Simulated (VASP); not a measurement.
# Nb in VASP: single point with PBE

Aim: the single point of Nb with PBE.

All numbers are computed with VASP 6.6.1; they aren't measurements. Logs are shortened: lines on timing, memory, paths and dates and some standing lists are left out, and cuts for length are marked.

## (1) Starting point

The cell holds a slab with vacuum, 1 atom: a = 2.740 Å, b = 2.740 Å, c = 14.000 Å, α = 90.00°, β = 90.00°, γ = 90.00°.

The cell was built by a generator and needn't be a form met in nature.

## (2) Single point, PBE

File INCAR:

```
ALGO = Normal
EDIFF = 1E-6
ENCUT = 520
GGA = PE
ISIF = 2
ISMEAR = -1
LASPH = True
LCHARG = True
LELF = True
LREAL = False
LVHAR = True
LWAVE = False
NBANDS = 12
NELM = 80
PREC = Accurate
SIGMA = 0.05
```

File KPOINTS:

```
k-points
0
Gamma
  20 20 1
```

File POSCAR:

```
Nb
1.0
    2.7400000000      0.0000000000      0.0000000000
    0.0000000000      2.7400000000      0.0000000000
    0.0000000000      0.0000000000     14.0000000000
Nb
1
Direct
    0.0000000000      0.0000000000      0.5000000000
```

Potentials or basis: VASP PAW PBE potentials, release 64 (Nb_sv).

The run is started by

```bash
cat potpaw_PBE.64/Nb_sv/POTCAR > POTCAR
mpirun -np 1 vasp_std > vasp.out
```

OUTCAR:

```text
EDIFF = 1E-6
   ENCUT = 520
   GGA = PE
   ISIF = 2
   ISMEAR = -1
   LASPH = True
   LREAL = False
   NELM = 80
   PREC = Accurate

 ion  position               nearest neighbor table
   1  0.000  0.000  0.500-

  LATTYP: Found a simple tetragonal cell.
 ALAT       =     2.7400000000
 C/A-ratio  =     5.1094890511

  Lattice vectors:

 A1 = (   2.7400000000,   0.0000000000,   0.0000000000)
 A2 = (   0.0000000000,   2.7400000000,   0.0000000000)
 A3 = (   0.0000000000,   0.0000000000,  14.0000000000)

Analysis of symmetry for initial positions (statically):
=====================================================================
 Subroutine PRICEL returns:
 Original cell was already a primitive cell.

 Routine SETGRP: Setting up the symmetry group for a
 simple tetragonal supercell.

 Subroutine GETGRP returns: Found 16 space group operations
 (whereof 16 operations were pure point group operations)
 out of a pool of 16 trial point group operations.

The static configuration has the point symmetry D_4h.

Analysis of symmetry for dynamics (positions and initial velocities):
=====================================================================
 Subroutine PRICEL returns:
 Original cell was already a primitive cell.

 Routine SETGRP: Setting up the symmetry group for a
 simple tetragonal supercell.

 Subroutine GETGRP returns: Found 16 space group operations
 (whereof 16 operations were pure point group operations)
 out of a pool of 16 trial point group operations.

The dynamic configuration has the point symmetry D_4h.

 Subroutine INISYM returns: Found 16 space group operations
 (whereof 16 operations are pure point group operations),
 and found     1 'primitive' translations

----------------------------------------------------------------------------------------

                                     Primitive cell

  volume of cell :     105.1064

  direct lattice vectors                    reciprocal lattice vectors
     2.740000000  0.000000000  0.000000000     0.364963504  0.000000000  0.000000000
     0.000000000  2.740000000  0.000000000     0.000000000  0.364963504  0.000000000
     0.000000000  0.000000000 14.000000000     0.000000000  0.000000000  0.071428571

  length of vectors
     2.740000000  2.740000000 14.000000000     0.364963504  0.364963504  0.071428571

  position of ions in fractional coordinates (direct lattice)
     0.000000000  0.000000000  0.500000000

  ion indices of the primitive-cell ions
   primitive index   ion index
                 1           1

----------------------------------------------------------------------------------------

 KPOINTS: k-points

Automatic generation of k-mesh.
 Grid dimensions read from file:
 generate k-points for:   20   20    1

 Generating k-lattice:

  Cartesian coordinates                     Fractional coordinates (reciprocal lattice)
     0.018248175  0.000000000  0.000000000     0.050000000  0.000000000  0.000000000
     0.000000000  0.018248175  0.000000000     0.000000000  0.050000000  0.000000000
     0.000000000  0.000000000  0.071428571     0.000000000  0.000000000  1.000000000

  Length of vectors
     0.018248175  0.018248175  0.071428571

  Shift w.r.t. Gamma in fractional coordinates (k-lattice)
     0.000000000  0.000000000  0.000000000

 Subroutine IBZKPT returns following result:
 ===========================================

 Found     66 irreducible k-points:

 Following reciprocal coordinates:
            Coordinates               Weight
  0.000000  0.000000  0.000000      1.000000
  0.050000  0.000000  0.000000      4.000000
  0.100000  0.000000  0.000000      4.000000
  0.150000  0.000000  0.000000      4.000000
  0.200000  0.000000  0.000000      4.000000
  0.250000  0.000000  0.000000      4.000000
[... 16 lines left out ...]
  0.150000  0.100000  0.000000      8.000000
  0.200000  0.100000  0.000000      8.000000
 [... further k-points ...]
   k-points           NKPTS =     66   k-points in BZ     NKDIM =     66   number of bands    NBANDS=     12
   number of dos      NEDOS =    301   number of ions     NIONS =      1
   total plane-waves  NPLWV =  43200
   dimension x,y,z NGX =    20 NGY =   20 NGZ =  108
   dimension x,y,z NGXF=    40 NGYF=   40 NGZF=  216
   ions per type =               1
   NGX,Y,Z   is equivalent  to a cutoff of  12.13, 12.13, 12.82 a.u.
   NGXF,Y,Z  is equivalent  to a cutoff of  24.27, 24.27, 25.65 a.u.
 SYSTEM =  unknown system
   PREC   = accura    normal or accurate (medium, high low for compatibility)
   ISTART =      0    job   : 0-new  1-cont  2-samecut
   ICHARG =      2    charge: 1-file 2-atom 10-const
   ISPIN  =      1    spin polarized calculation?
   LNONCOLLINEAR =      F non collinear calculations
   LSORBIT =      F    spin-orbit coupling
   LASPH  =      T    aspherical Exc in radial PAW
   ENCUT  =  520.0 eV  38.22 Ry    6.18 a.u.   5.09  5.09 26.03*2*pi/ulx,y,z
   NELM   =     80;   NELMIN=  2; NELMDL= -5     # of ELM steps
   EDIFF  = 0.1E-05   stopping-criterion for ELM
   LREAL  =      F    real-space projection
   EDIFFG = 0.1E-04   stopping-criterion for IOM
   NSW    =      0    number of steps for IOM
   IBRION =     -1    ionic relax: 0-MD 1-quasi-New 2-CG
   NFREE  =      0    steps in history (QN), initial steepest desc. (CG)
   ISIF   =      2    stress and relaxation
   ISYM   =      2    0-nonsym 1-usesym 2-fastsym
   POTIM  = 0.5000    time-step for ionic-motion
   TEBEG  =    0.0;   TEEND  =   0.0 temperature during run
   PSTRESS=    0.0 pullay stress
   NELECT =      13.0000    total number of electrons
   NUPDOWN=      -1.0000    fix difference up-down
   EMIN   =  10.00;   EMAX   =-10.00  energy-range for DOS
   EFERMI =   0.00;   METHOD = LEGACY
   ISMEAR =    -1;   SIGMA  =   0.05  broadening in eV -4-tet -1-fermi 0-gaus
   EFERMI_NEDOS =   21; number of points for ismear=-14 and -15
   IALGO  =     38    algorithm
   IMIX   =      4    mixing-type and parameters
     AMIX     =   0.40;   BMIX     =  1.00
     AMIX_MAG =   1.60;   BMIX_MAG =  1.00
  volume/ion in A,a.u.               =     105.11       709.29
  Fermi-wavevector in a.u.,A,eV,Ry     =   0.815667  1.541387  9.052128  0.665313
  Thomas-Fermi vector in A             =   1.925796
   LORBIT       =      0    0 simple, 1 ext, 2 COOP (PROOUT), +10 PAW based schemes
   GGA     = PE    functional components
   LHFCALC =     F    Hartree Fock is set to
   AEXX    =    0.0000 exact exchange contribution
   IVDW    =     0    specifies the selected vdW correction
   LEPSILON=     F    determine dielectric tensor
   LRPA    =     F    only Hartree local field effects (RPA)
 non-spin polarized calculation
  energy-cutoff  :      520.00
  volume of cell :      105.11
 maximum number of plane-waves:      2855
   NGX = 11   NGY = 11   NGZ = 53

 number of electron      12.9999998 magnetization

 Free energy of the ion-electron system (eV)
  ---------------------------------------------------
  ext. energy  EPLUGINS =         0.00000000
  ---------------------------------------------------
  free energy    TOTEN  =        -7.57997591 eV

  energy without entropy =       -7.56500930  energy(sigma->0) =       -7.57249261

 E-fermi :  -1.6771     XC(G=0):  -3.6196

 val. band max:       -1.6772971352   @ k =   0.2500   0.2000   0.0000
 cond. band min:      -1.6491315148   @ k =   0.2000   0.1500   0.0000
 fundamental gap:      0.0281656205
 Fermi energy:        -1.6771450235

 k-point     1 :       0.0000    0.0000    0.0000
  band No.  band energies     occupation
      1     -56.6465      2.00000
      2     -32.8147      2.00000
      3     -31.9251      2.00000
      4     -31.9251      2.00000
      5      -5.6772      2.00000
      6      -4.0909      2.00000
      7      -2.4953      2.00000
      8      -0.9671      0.00000
      9       1.3914      0.00000
     10       1.3914      0.00000
     11       2.4903      0.00000
     12       3.2233      0.00000

 k-point     2 :       0.0500    0.0000    0.0000
  band No.  band energies     occupation
      1     -56.6425      2.00000
      2     -32.8109      2.00000
      3     -31.9592      2.00000
      4     -31.9222      2.00000
      5      -5.5969      2.00000
      6      -4.0264      2.00000
      7      -2.4598      2.00000
      8      -1.0166      0.00000
      9       1.3541      0.00000
     10       1.4028      0.00000
     11       2.5379      0.00000
     12       3.1252      0.00000

 k-point     3 :       0.1000    0.0000    0.0000
  band No.  band energies     occupation
      1     -56.6310      2.00000
      2     -32.8001      2.00000
      3     -32.0574      2.00000
      4     -31.9138      2.00000
      5      -5.3749      2.00000
      6      -3.8251      2.00000
      7      -2.3523      2.00000
      8      -1.1767      0.00009
      9       1.3029      0.00000
     10       1.4360      0.00000
     11       2.6809      0.00000
     12       2.8533      0.00000

 k-point     4 :       0.1500    0.0000    0.0000
  band No.  band energies     occupation
      1     -56.6129      2.00000
      2     -32.7832      2.00000
      3     -32.2081      2.00000
      4     -31.9008      2.00000
      5      -5.0621      2.00000
      6      -3.4696      2.00000
      7      -2.1684      1.99989
      8      -1.4573      0.02434
      9       1.3408      0.00000
     10       1.4883      0.00000
     11       2.4613      0.00000
     12       2.9185      0.00000

 k-point     5 :       0.2000    0.0000    0.0000
  band No.  band energies     occupation
      1     -56.5901      2.00000
      2     -32.7618      2.00000
      3     -32.3941      2.00000
      4     -31.8843      2.00000
      5      -4.7203      2.00000
      6      -2.9625      2.00000
      7      -1.8945      1.97444
      8      -1.8299      1.91006
      9       1.5162      0.00000
     10       1.5553      0.00000
     11       2.0113      0.00000
     12       3.2499      0.00000
[... 228 lines left out ...]
      1     -56.4773      2.00000
      2     -33.2142      2.00000
      3     -32.6565      2.00000
      4     -31.8383      2.00000
      5      -3.4127      2.00000
      6      -3.2967      2.00000
      7      -0.5299      0.00000
      8      -0.3955      0.00000
      9       1.1867      0.00000
     10       1.6621      0.00000
     11       4.2088      0.00000
     12       6.5627      0.00000

 k-point    22 :       0.1000    0.1000    0.0000
  band No.  band energies     occupation
      1     -56.6155      2.00000
      2     -32.7857      2.00000
      3     -32.0517      2.00000
      4     -32.0393      2.00000
      5      -5.0450      2.00000
      6      -3.5869      2.00000
      7      -2.2169      1.99996
      8      -1.3003      0.00107
      9       0.9374      0.00000
     10       1.6776      0.00000
     11       2.4529      0.00000
     12       2.8776      0.00000

 k-point    23 :       0.1500    0.1000    0.0000
  band No.  band energies     occupation
      1     -56.5976      2.00000
      2     -32.7689      2.00000
      3     -32.1959      2.00000
      4     -32.0312      2.00000
      5      -4.7028      2.00000
      6      -3.2620      2.00000
      7      -2.0433      1.99868
      8      -1.4994      0.05563
      9       0.7695      0.00000
     10       1.8624      0.00000
     11       2.0458      0.00000
     12       3.1148      0.00000

 k-point    24 :       0.2000    0.1000    0.0000
  band No.  band energies     occupation
      1     -56.5748      2.00000
      2     -32.7476      2.00000
      3     -32.3808      2.00000
      4     -32.0139      2.00000
      5      -4.3339      2.00000
      6      -2.7885      2.00000
      7      -1.8055      1.85730
      8      -1.7861      1.79667
      9       0.7122      0.00000
     10       1.5966      0.00000
     11       2.1091      0.00000
     12       3.4470      0.00000

 [... further k-points ...]

------------------------ aborting loop because EDIFF is reached ----------------------------------------

  FORCE on cell =-STRESS in cart. coord.  units (eV):
  Direction    XX          YY          ZZ          XY          YZ          ZX
  --------------------------------------------------------------------------------------
  -------------------------------------------------------------------------------------
  Total       -3.2229543     -3.2229543     -0.0122746      0.0000000      0.0000000     -0.0000000
  in kB      -49.1287341    -49.1287341     -0.1871063      0.0000000      0.0000000     -0.0000000
  external PRESSURE =     -32.8148582 kB  Pullay stress =       0.0000000 kB

 VOLUME and BASIS-vectors are now :
 -----------------------------------------------------------------------------
  energy-cutoff  :      520.00
  volume of cell :      105.11
      direct lattice vectors                 reciprocal lattice vectors
     2.740000000  0.000000000  0.000000000     0.364963504  0.000000000  0.000000000
     0.000000000  2.740000000  0.000000000     0.000000000  0.364963504  0.000000000
     0.000000000  0.000000000 14.000000000     0.000000000  0.000000000  0.071428571

 POSITION                                       TOTAL-FORCE (eV/Angst)
 -----------------------------------------------------------------------------------
      0.00000      0.00000      7.00000         0.000000      0.000000      0.000000
 -----------------------------------------------------------------------------------
    total drift:                               -0.000000      0.000000      0.000000

  FREE ENERGIE OF THE ION-ELECTRON SYSTEM (eV)
  ---------------------------------------------------
  free  energy   TOTEN  =        -7.5799759095 eV

  energy  without entropy=       -7.5650093050  energy(sigma->0) =       -7.57249261
```

It took 38 s on 1 thread of Intel Xeon 6975P-C (Granite Rapids), shared host; peak memory 0.24 GiB.

What came out:

| Property | Result |
| --- | --- |
| Free energy | -7.5800 eV |
| Band gap on the k mesh | none (metal or under the smearing width) |
